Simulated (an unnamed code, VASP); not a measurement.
**Pt8F (F/Pt(100)): VASP beside the unnamed code**

Wanted: the spread between two codes on one cell, functional and k mesh. Of the first pair: The structure shown is the start of the unnamed-code relaxation below; VASP solves that cell, so the two are compared at the walk's first step.

Calculated with the unnamed code; plane waves, with VASP 6.6.1 beside it; PBE.

## 1. The structure

The cell holds 18 atoms: 16 Pt and 2 F. Its edges and angles: a = 5.544 Å, b = 5.544 Å, c = 24.538 Å, α = 90.0°, β = 90.0°, γ = 90.0°. Vacuum lies along c.

## 2. The unnamed code: relaxation, PBE

The unnamed code runs on its default PAW (the set named soft_2) files.

The two programs are compared at the cell with which this relaxation starts, whose forces are those of its first step.

input.yaml reads:

```yaml
crystal:
  lattice:
    - [5.5437171646, 0.0, 0.0]
    - [0.0, 5.5437171646, 0.0]
    - [0.0, 0.0, 24.5384938827]
  atoms:
    - { symbol: Pt, position: [0.25, 0.25, 0.3667706764] }
    - { symbol: Pt, position: [0.0, 0.0, 0.4466451793] }
    - { symbol: Pt, position: [0.25, 0.25, 0.5283559097] }
    - { symbol: Pt, position: [0.0, 0.0, 0.6087779451] }
    - { symbol: Pt, position: [0.25, 0.75, 0.3667706764] }
    - { symbol: Pt, position: [0.0, 0.5, 0.4466451793] }
    - { symbol: Pt, position: [0.25, 0.75, 0.5283559097] }
    - { symbol: Pt, position: [0.0, 0.5, 0.6087779451] }
    - { symbol: Pt, position: [0.75, 0.25, 0.3667706764] }
    - { symbol: Pt, position: [0.5, 0.0, 0.4466451793] }
    - { symbol: Pt, position: [0.75, 0.25, 0.5283559097] }
    - { symbol: Pt, position: [0.5, 0.0, 0.6087779451] }
    - { symbol: Pt, position: [0.75, 0.75, 0.3667706764] }
    - { symbol: Pt, position: [0.5, 0.5, 0.4466451793] }
    - { symbol: Pt, position: [0.75, 0.75, 0.5283559097] }
    - { symbol: Pt, position: [0.5, 0.5, 0.6087779451] }
    - { symbol: F, position: [0.25, 0.25, 0.6332293236] }
    - { symbol: F, position: [0.75, 0.75, 0.6332293236] }
kpoints:
  mp_grid: { grid: [6, 6, 1] }
hamiltonian:
  xc: pbe
scf:
  occupations: { method: fermi_dirac, width: 0.1 }
  convergence: { dr2_threshold: 1.0e-08 }
efield:
  axis: 3
  dipole_correction: true
  ramp_position: 0.97
  ramp_width: 0.06
relax:
  f_tol: 0.02
  max_steps: 60
  constraints: [{ sites: [0, 1, 4, 5, 8, 9, 12, 13] }]
output:
  dos: { projected: true, e_range: [-8, 4] }
  write_potential: true
  write_density: true
  volumetric_format: npy
  elf: true
```

Launch:

```bash
$ dft run input.yaml --threads 4 --pin off --max-ram 16384MiB --backend cpu --events-out ev --progress --plain --runs-dir out
```

Numbers of over 12 decimals in the logs are rounded to 6 here.

Output:

```text
Engine: dft, aarch64-unknown-linux-gnu
Pseudopotentials: kind: paw
Pseudopotential: Pt, paw, valence charge 18, recommended cutoff 420 eV (normal), Pt.paw
Pseudopotential: F, paw, valence charge 7, recommended cutoff 420 eV (normal), F.paw
Functional definition: PBE
  parameter kappa = 0.804
  parameter beta = 0.066725
  exchange = pbe_x(kappa = kappa, mu = beta*pi^2/3)
  correlation = pbe_c(beta = beta)
Crystal: 18 atoms, lattice volume = 754.137 Å³
Basis set: ecut = 420 eV, 14719 PW (Γ), exchange–correlation on 80×80×360 points (8 copies of the dense FFT grid, shifted against one another)
Bands: 182, of which v1, the nominal top of the filled ones, is band 151 counted from 1 (150 counted from 0)
Symmetry: 16 space group operations
Space group: P4mm (ITA 99), of the structure as read, at distance tolerance 9.1e-5 Å
k-points: 10 of 36
Non-local potential: Pt, projectors of the file, l = 0: 3, l = 1: 2, l = 2: 2, l = 3: 1
Non-local potential: F, projectors of the file, l = 0: 2, l = 1: 2, l = 2: 1
PAW form: soft (Blöchl's): semilocal exchange-correlation on the pseudo side does not see the compensation charge
PAW one-centre angular grid: Pt, 590 points (default); XC on 64 Gauss nodes
PAW one-centre angular grid: F, 110 points (default); XC on 64 Gauss nodes
Initial density: superposition of atomic densities (neutral atoms: chi_scale 0, normalization atom), corrected by the library's trained network
Initial wavefunctions: pseudopotential atomic-orbital guess
Functional: x = pbe(κ = 0.804, μ = 0.219515), c = pbe(β = 0.066725)
SCF iter   1: F=—  HF=-201971.246678 eV  |F-HF|=—  |Δ(HF+E_count)|=         —  Δρ=3.00e-2  dr2=1.11e2  ethr=1.77e-3  p=0.002 e·Å  D=3.77e-4 V/Å  ΔV_dip=-0.01 eV  dr2_dipole=4.00e1  V_vac-E_F(+/−)=4.84/4.85 eV  ⟨swp⟩=7.2  Hψ=7638  notcnv=0  defer=81
efield: sawtooth ramp at fractional position 0.9700 (set: `efield.ramp_position`, or a place that a band, a saddle search or an elastic batch's reference lends), width 0.0600; the density the first Hamiltonian is built on has a dipole p = 0.002 e·Å; the dipole correction subtracts the counter field D = 3.77e-4 V/Å, which shifts the + side's vacuum level by -0.01 eV against the − side's; the planar-averaged density in the ramp window peaks in size at 1.1e-5 e/Å³
preconditioner: auto → LDOS  [metal: Δε(μ)=0.019 eV  Ē_g=8.059 eV  σ=0.100 eV  W_gap=0.05  n_scr=158 (ndim 8)  ℏωp=17.8 eV  f_vac=0.613  D(μ)=25.65/eV (n_scr^D=174)  β→1.0]
SCF iter   2: F=—  HF=-201969.775363 eV  |F-HF|=—  |Δ(HF+E_count)|=    1.47e0  Δρ=7.33e-3  dr2=2.75e-1  ethr=1.77e-3  p=0.136 e·Å  D=3.26e-2 V/Å  ΔV_dip=-0.80 eV  dr2_dipole=5.86e-3  V_vac-E_F(+/−)=4.82/5.62 eV  ⟨swp⟩=2.3  Hψ=2197  notcnv=0  defer=138
SCF iter   3: F=—  HF=-201969.791962 eV  |F-HF|=—  |Δ(HF+E_count)|=   1.66e-2  Δρ=3.50e-3  dr2=1.35e-1  ethr=9.12e-5  p=0.143 e·Å  D=3.43e-2 V/Å  ΔV_dip=-0.84 eV  dr2_dipole=3.81e-4  V_vac-E_F(+/−)=4.74/5.58 eV  ⟨swp⟩=2.0  Hψ=2873  notcnv=0  defer=138
SCF iter   4: F=—  HF=-201969.770592 eV  |F-HF|=—  |Δ(HF+E_count)|=   2.14e-2  Δρ=1.43e-3  dr2=3.21e-2  ethr=4.46e-5  p=0.146 e·Å  D=3.50e-2 V/Å  ΔV_dip=-0.86 eV  dr2_dipole=3.50e-4  V_vac-E_F(+/−)=4.80/5.66 eV  ⟨swp⟩=2.0  Hψ=2613  notcnv=0  defer=138
SCF iter   5: F=—  HF=-201969.767266 eV  |F-HF|=—  |Δ(HF+E_count)|=   3.33e-3  Δρ=8.35e-4  dr2=1.03e-2  ethr=1.06e-5  p=0.147 e·Å  D=3.53e-2 V/Å  ΔV_dip=-0.87 eV  dr2_dipole=2.72e-5  V_vac-E_F(+/−)=4.79/5.66 eV  ⟨swp⟩=2.4  Hψ=2625  notcnv=0  defer=138
SCF iter   6: F=—  HF=-201969.766909 eV  |F-HF|=—  |Δ(HF+E_count)|=   3.57e-4  Δρ=5.47e-4  dr2=3.92e-3  ethr=3.43e-6  p=0.147 e·Å  D=3.53e-2 V/Å  ΔV_dip=-0.87 eV  dr2_dipole=9.70e-7  V_vac-E_F(+/−)=4.79/5.66 eV  ⟨swp⟩=1.3  Hψ=1698  notcnv=0  defer=138
SCF iter   7: F=—  HF=-201969.766866 eV  |F-HF|=—  |Δ(HF+E_count)|=   4.24e-5  Δρ=1.35e-4  dr2=2.98e-4  ethr=1.30e-6  p=0.148 e·Å  D=3.55e-2 V/Å  ΔV_dip=-0.87 eV  dr2_dipole=1.15e-6  V_vac-E_F(+/−)=4.80/5.67 eV  ⟨swp⟩=2.0  Hψ=2563  notcnv=0  defer=138
SCF iter   8: F=—  HF=-201969.766883 eV  |F-HF|=—  |Δ(HF+E_count)|=   1.70e-5  Δρ=3.67e-5  dr2=1.29e-5  ethr=9.85e-8  p=0.148 e·Å  D=3.55e-2 V/Å  ΔV_dip=-0.87 eV  dr2_dipole=9.72e-8  V_vac-E_F(+/−)=4.80/5.67 eV  ⟨swp⟩=2.0  Hψ=2607  notcnv=0  defer=138
SCF iter   9: F=—  HF=-201969.765997 eV  |F-HF|=—  |Δ(HF+E_count)|=   8.87e-4  Δρ=1.46e-5  dr2=2.95e-6  ethr=4.28e-9  p=0.148 e·Å  D=3.54e-2 V/Å  ΔV_dip=-0.87 eV  dr2_dipole=4.75e-9  V_vac-E_F(+/−)=4.80/5.67 eV  ⟨swp⟩=2.0  Hψ=2723  notcnv=0  defer=137
SCF iter  10: F=—  HF=-201969.765998 eV  |F-HF|=—  |Δ(HF+E_count)|=   1.46e-6  Δρ=6.25e-6  dr2=6.03e-7  ethr=9.78e-10  p=0.148 e·Å  D=3.54e-2 V/Å  ΔV_dip=-0.87 eV  dr2_dipole=1.58e-8  V_vac-E_F(+/−)=4.80/5.67 eV  ⟨swp⟩=2.0  Hψ=2566  notcnv=0  defer=137
[...]
atom  13  Pt     0.00000000    -0.00000000    -0.15632028
  atom  14  Pt     0.00000000     0.00000000     0.09619047
  atom  15  Pt     0.00000000    -0.00000000    -0.00278537
  atom  16  Pt     0.00000000     0.00000000    -0.00075016
  atom  17  F      0.00000000    -0.00000000     0.00090091
  atom  18  F      0.00000000     0.00000000     0.00090091
  max |Σ_I F_I| component: 7.97e-5 eV/Å
--- Band table (eV; the first three rows and the last of 10) ---
  k-point 0: bands = [... 147 lower, 3.2926, 3.4836, 3.6421, 3.6421, 3.8534, 3.8816, 4.1956, 4.3674, ... 27 higher]
  k-point 1: bands = [... 147 lower, 3.3510, 3.3693, 3.3894, 3.5030, 3.5727, 3.5819, 3.6784, 3.9035, ... 27 higher]
  k-point 2: bands = [... 147 lower, 3.2652, 3.2754, 3.3899, 3.3948, 3.4410, 3.4429, 3.4636, 3.5567, ... 27 higher]
  k-point 9: bands = [... 147 lower, 2.7076, 2.7569, 2.7569, 2.9338, 2.9338, 3.4729, 3.4729, 3.5990, ... 27 higher]
--- Relaxed structure (8 steps of the walk, 8 accepted, 0 SCFs on fresh bases) ---
  F+E_penalty+E_count = -201975.78861933 eV   max|allowed force component| = 3.128e-3 eV/Å
  atoms:
    - { symbol: Pt, position: [0.25, 0.25, 0.366771] }
    - { symbol: Pt, position: [0.0, 0.0, 0.4466451793] }
    - { symbol: Pt, position: [0.25, 0.25, 0.529739] }
    - { symbol: Pt, position: [0, 0, 0.608220] }
    - { symbol: Pt, position: [0.25, 0.75, 0.366771] }
    - { symbol: Pt, position: [0.0, 0.5, 0.4466451793] }
    - { symbol: Pt, position: [0.25, 0.75, 0.526438] }
    - { symbol: Pt, position: [0, 0.5, 0.608220] }
    - { symbol: Pt, position: [0.75, 0.25, 0.366771] }
    - { symbol: Pt, position: [0.5, 0.0, 0.4466451793] }
    - { symbol: Pt, position: [0.75, 0.25, 0.526438] }
    - { symbol: Pt, position: [0.5, 0, 0.608220] }
    - { symbol: Pt, position: [0.75, 0.75, 0.366771] }
    - { symbol: Pt, position: [0.5, 0.5, 0.4466451793] }
    - { symbol: Pt, position: [0.75, 0.75, 0.529739] }
    - { symbol: Pt, position: [0.5, 0.5, 0.608220] }
    - { symbol: F, position: [0.25, 0.25, 0.671004] }
    - { symbol: F, position: [0.75, 0.75, 0.671004] }
```

Wall time 6.4 min (4 threads of Arm Neoverse V1, shared host); peak memory 3.4 GiB.

## 3. VASP: single point, PBE, start cell, pair 1

The same cell, functional, mesh and smearing now go to VASP, with its own data sets.

Lines of VASP's logs that name or quote its potential files are left out.

INCAR reads:

```
SYSTEM = Pt8F
PREC = Accurate
ENCUT = 520
EDIFF = 1E-06
NELM = 120
ISMEAR = -1
SIGMA = 0.1
LREAL = .FALSE.
ALGO = Normal
GGA = PE
NBANDS = 107
LASPH = .TRUE.
LORBIT = 11
LWAVE = .FALSE.
LCHARG = .FALSE.
ISIF = 2
LDIPOL = .TRUE.
IDIPOL = 3
DIPOL = 0.5 0.5 0.505
LVHAR = .TRUE.
GGA_COMPAT = .FALSE.
NELMDL = -8
KPAR = 4
```

POSCAR reads:

```
Pt8F
1.0
    5.5437171646      0.0000000000      0.0000000000
    0.0000000000      5.5437171646      0.0000000000
    0.0000000000      0.0000000000     24.5384938827
Pt F
16 2
Direct
    0.2499999852      0.2499999852      0.3667706764
    0.9999999852      0.9999999852      0.4466451793
    0.2499999852      0.2499999852      0.5283558992
    0.9999999852      0.9999999852      0.6087779499
    0.2499999852      0.7499999852      0.3667706764
    0.9999999852      0.4999999852      0.4466451793
    0.2499999852      0.7499999852      0.5283558992
    0.9999999852      0.4999999852      0.6087779499
    0.7499999852      0.2499999852      0.3667706764
    0.4999999852      0.9999999852      0.4466451793
    0.7499999852      0.2499999852      0.5283558992
    0.4999999852      0.9999999852      0.6087779499
    0.7499999852      0.7499999852      0.3667706764
    0.4999999852      0.4999999852      0.4466451793
    0.7499999852      0.7499999852      0.5283558992
    0.4999999852      0.4999999852      0.6087779499
    0.2499999852      0.2499999852      0.6332293283
    0.7499999852      0.7499999852      0.6332293283
```

KPOINTS reads:

```
Automatic mesh
0
Gamma
6 6 1
0 0 0
```

Potentials, in the order of the species: Pt and F (PBE family, release 64).

Launch:

```bash
$ mpirun -np 4 vasp_std
```

Output:

```text
[banner, memory and clock lines left out]
running    4 mpi-ranks, on    1 nodes
 distrk:  each k-point on    1 cores,    4 groups
 distr:  one band on    1 cores,    1 groups

 POSCAR found type information on POSCAR PtF
 POSCAR found :  2 types and      18 ions
|                                                                             |
|               ----> ADVICE to this user running VASP <----                  |
|                                                                             |
|     You have a (more or less) 'large supercell' and for larger cells it     |
|     might be more efficient to use real-space projection operators.         |
|     Therefore, try LREAL= Auto in the INCAR file.                           |
|     Mind: For very accurate calculation, you might also keep the            |
|     reciprocal projection scheme (i.e. LREAL=.FALSE.).                      |
|                                                                             |

 LDA part: xc-table for (Slater+PW92), standard interpolation
 POSCAR, INCAR and KPOINTS ok, starting setup
 FFT: planning ... GRIDC
 FFT: planning ... GRID_SOFT
 FFT: planning ... GRID
 WAVECAR not read
 entering main loop
       N       E                     dE             d eps       ncg     rms          rms(c)
DAV:   1     0.129420723346E+04    0.12942E+04   -0.77226E+04  2148   0.139E+03
DAV:   2     0.877251041499E+01   -0.12854E+04   -0.11882E+04  2576   0.294E+02
DAV:   3    -0.944124637445E+02   -0.10318E+03   -0.94789E+02  2528   0.790E+01
DAV:   4    -0.979412163507E+02   -0.35288E+01   -0.34374E+01  2621   0.143E+01
DAV:   5    -0.980391137918E+02   -0.97897E-01   -0.97629E-01  2663   0.232E+00
DAV:   6    -0.980433166404E+02   -0.42028E-02   -0.42019E-02  2749   0.433E-01
DAV:   7    -0.980434178268E+02   -0.10119E-03   -0.10116E-03  2736   0.694E-02
DAV:   8    -0.980434212553E+02   -0.34285E-05   -0.34280E-05  2592   0.122E-02    0.513E+01
DAV:   9    -0.108542993994E+03   -0.10500E+02   -0.33756E+01  2331   0.333E+01    0.531E+01
DAV:  10    -0.119876633858E+03   -0.11334E+02   -0.84523E+01  2824   0.536E+01    0.438E+01
DAV:  11    -0.139407873653E+03   -0.19531E+02   -0.13124E+02  2568   0.651E+01    0.573E+01
DAV:  12    -0.105711399410E+03    0.33696E+02   -0.47614E+01  2388   0.275E+01    0.301E+01
DAV:  13    -0.100894451727E+03    0.48169E+01   -0.58230E+01  2315   0.347E+01    0.269E+01
DAV:  14    -0.935264923664E+02    0.73680E+01   -0.20197E+01  2325   0.182E+01    0.143E+01
[...]
DAV:  29    -0.916272484657E+02   -0.38652E-04   -0.12297E-05  2094   0.180E-02    0.353E-02
DAV:  30    -0.916272828710E+02   -0.34405E-04   -0.91621E-06  2205   0.146E-02    0.138E-02
DAV:  31    -0.916273297875E+02   -0.46917E-04   -0.79983E-06  1759   0.140E-02    0.224E-02
DAV:  32    -0.916273535979E+02   -0.23810E-04   -0.18951E-06  1560   0.561E-03    0.163E-02
DAV:  33    -0.916273640671E+02   -0.10469E-04   -0.70824E-07  1382   0.289E-03    0.134E-02
DAV:  34    -0.916273675185E+02   -0.34514E-05   -0.12605E-06  1365   0.560E-03    0.272E-03
DAV:  35    -0.916273703779E+02   -0.28594E-05   -0.43150E-07  1321   0.265E-03    0.166E-03
DAV:  36    -0.916273712901E+02   -0.91220E-06   -0.10068E-07  1332   0.938E-04
   1 F= -.91627371E+02 E0= -.91155678E+02  d E =-.943386E+00
```

OUTCAR, selected parts (step 3):

```text
ion  position               nearest neighbor table
   1  0.250  0.250  0.367-   5 2.77   9 2.77   5 2.77   9 2.77  10 2.77  14 2.77   6 2.77   2 2.77

  LATTYP: Found a simple tetragonal cell.
 ALAT       =     5.5437171646
 C/A-ratio  =     4.4263610776

 Subroutine GETGRP returns: Found  8 space group operations
 (whereof  4 operations were pure point group operations)

The static configuration has the point symmetry C_2v.
 The point group associated with its full space group is C_4v.

 Found     10 irreducible k-points:

   k-points           NKPTS =     10   k-points in BZ     NKDIM =     10   number of bands    NBANDS=    107

   dimension x,y,z NGX =    42 NGY =   42 NGZ =  192
   dimension x,y,z NGXF=    84 NGYF=   84 NGZF=  384

   ENCUT  =  520.0 eV  38.22 Ry    6.18 a.u.  10.31 10.31 45.63*2*pi/ulx,y,z

   NELECT =     174.0000    total number of electrons

 k-points in reciprocal lattice and weights: Automatic mesh
   0.00000000  0.00000000  0.00000000       0.028
   0.16666667  0.00000000  0.00000000       0.111
   0.33333333  0.00000000  0.00000000       0.111
   0.50000000  0.00000000  0.00000000       0.056
   0.16666667  0.16666667  0.00000000       0.111
   0.33333333  0.16666667  0.00000000       0.222
   0.50000000  0.16666667  0.00000000       0.111
   0.33333333  0.33333333  0.00000000       0.111
   0.50000000  0.33333333  0.00000000       0.111
   0.50000000  0.50000000  0.00000000       0.028

 dipolmoment           0.000000      0.000000     -0.145989 electrons x Angstroem

 average (electrostatic) potential at core
       1 -73.2706       2 -73.9271       3 -73.9144       4 -73.6182       5 -73.2567
       6 -73.9271       7 -73.7921       8 -73.6182       9 -73.2567      10 -73.9271
      11 -73.7921      12 -73.6182      13 -73.2706      14 -73.9271      15 -73.9144
      16 -73.6182      17 -82.3817      18 -82.3817

 E-fermi :   0.2257

 k-point     1 :       0.0000    0.0000    0.0000
  band No.  band energies     occupation
    ...
     79      -0.0340      1.86139
     80      -0.0311      1.85756
     81       0.0443      1.71983
     82       0.0453      1.71745
     83       0.3066      0.61622
     84       0.3397      0.48461
     85       0.3397      0.48460
     86       0.4852      0.13897
     87       0.4852      0.13897
     88       0.7026      0.01684
    ...

 k-point     2 :       0.1667    0.0000    0.0000
  band No.  band energies     occupation
    ...
     82       0.1069      1.53279
     83       0.1445      1.38536
     84       0.1972      1.14192
     85       0.2170      1.04362
     86       0.2622      0.81967
     87       0.3897      0.32511
     88       0.4444      0.20192
     89       0.4996      0.12140
     90       0.5130      0.10709
     91       0.5937      0.04922
    ...

 k-point     3 :       0.3333    0.0000    0.0000
  band No.  band energies     occupation
    ...
     83       0.0394      1.73129
     84       0.0748      1.63799
     85       0.0824      1.61492
     86       0.2350      0.95366
     87       0.2450      0.90414
     88       0.3390      0.48736
     89       0.3953      0.31013
     90       0.4410      0.20822
     91       0.4911      0.13151
     92       0.4984      0.12279
    ...

  Total       25.6259646     25.6259646     16.5917621      0.0000000      0.0000000      0.0000000
  in kB       54.4428399     54.4428399     35.2495082      0.0000000      0.0000000      0.0000000
  external PRESSURE =      48.0450626 kB  Pullay stress =       0.0000000 kB

  energy-cutoff  :      520.00
  volume of cell :      754.14
      direct lattice vectors                 reciprocal lattice vectors
     5.543717165  0.000000000  0.000000000     0.180384383  0.000000000  0.000000000
     0.000000000  5.543717165  0.000000000     0.000000000  0.180384383  0.000000000
     0.000000000  0.000000000 24.538493883     0.000000000  0.000000000  0.040752297

 POSITION                                       TOTAL-FORCE (eV/Angst)
 -----------------------------------------------------------------------------------
      1.38593      1.38593      9.00000        -0.000000      0.000000     -0.060875
      5.54372      5.54372     10.96000        -0.000000      0.000000      0.032827
      1.38593      1.38593     12.96506        -0.000000      0.000000     -1.359003
      5.54372      5.54372     14.93849        -0.000000      0.000000     -2.002507
      1.38593      4.15779      9.00000        -0.000000      0.000000     -0.089636
      5.54372      2.77186     10.96000        -0.000000      0.000000      0.032827
      1.38593      4.15779     12.96506        -0.000000      0.000000     -0.726143
      5.54372      2.77186     14.93849        -0.000000      0.000000     -2.002507
      4.15779      1.38593      9.00000        -0.000000      0.000000     -0.089636
      2.77186      5.54372     10.96000        -0.000000      0.000000      0.032827
      4.15779      1.38593     12.96506        -0.000000      0.000000     -0.726143
      2.77186      5.54372     14.93849        -0.000000      0.000000     -2.002507
      4.15779      4.15779      9.00000        -0.000000      0.000000     -0.060875
      2.77186      2.77186     10.96000        -0.000000      0.000000      0.032827
      4.15779      4.15779     12.96506        -0.000000      0.000000     -1.359003
      2.77186      2.77186     14.93849        -0.000000      0.000000     -2.002507
      1.38593      1.38593     15.53849         0.000000     -0.000000      6.175017
      4.15779      4.15779     15.53849         0.000000     -0.000000      6.175017
 -----------------------------------------------------------------------------------
    total drift:                                0.000424      0.000424     -0.000459

  FREE ENERGIE OF THE ION-ELECTRON SYSTEM (eV)
  ---------------------------------------------------
  free  energy   TOTEN  =       -91.6273712901 eV

  energy  without entropy=      -90.6839853393  energy(sigma->0) =      -91.15567831

 vacuum level on the upper side and lower side of the slab         5.034         5.894

 total charge
# of ion       s       p       d       tot
------------------------------------------
    1        0.623   0.413   8.035   9.071
    2        0.626   0.590   8.021   9.237
    3        0.640   0.581   8.055   9.275
    4        0.592   0.495   8.187   9.274
    5        0.626   0.411   8.037   9.075
    6        0.626   0.590   8.021   9.237
    7        0.618   0.582   8.059   9.259
    8        0.592   0.495   8.187   9.274
    9        0.626   0.411   8.037   9.075
   10        0.626   0.590   8.021   9.237
   11        0.618   0.582   8.059   9.259
   12        0.592   0.495   8.187   9.274
   13        0.623   0.413   8.035   9.071
   14        0.626   0.590   8.021   9.237
   15        0.640   0.581   8.055   9.275
   16        0.592   0.495   8.187   9.274
   17        1.772   4.341   0.000   6.113
   18        1.772   4.341   0.000   6.113
--------------------------------------------------
tot         13.431  16.995 129.203 159.629

[... 3 further parts left out ...]
```

(Continued in part 2 of 2.)

[Lines on the potential files, build, host, timing and source positions are cut from VASP's logs without a mark.]

[Logs are printed without paths, hosts, clocks, repeated set-up lines and the standing remarks that a program may print on its own settings, such as how far it seeks lower states.]

[Hosts, paths, dates, database ids (printed as entryN), source tags and the programs' standing remarks are cut or masked in the printed files.]

[VASP runs that did not converge can be left out without a line of their own.]
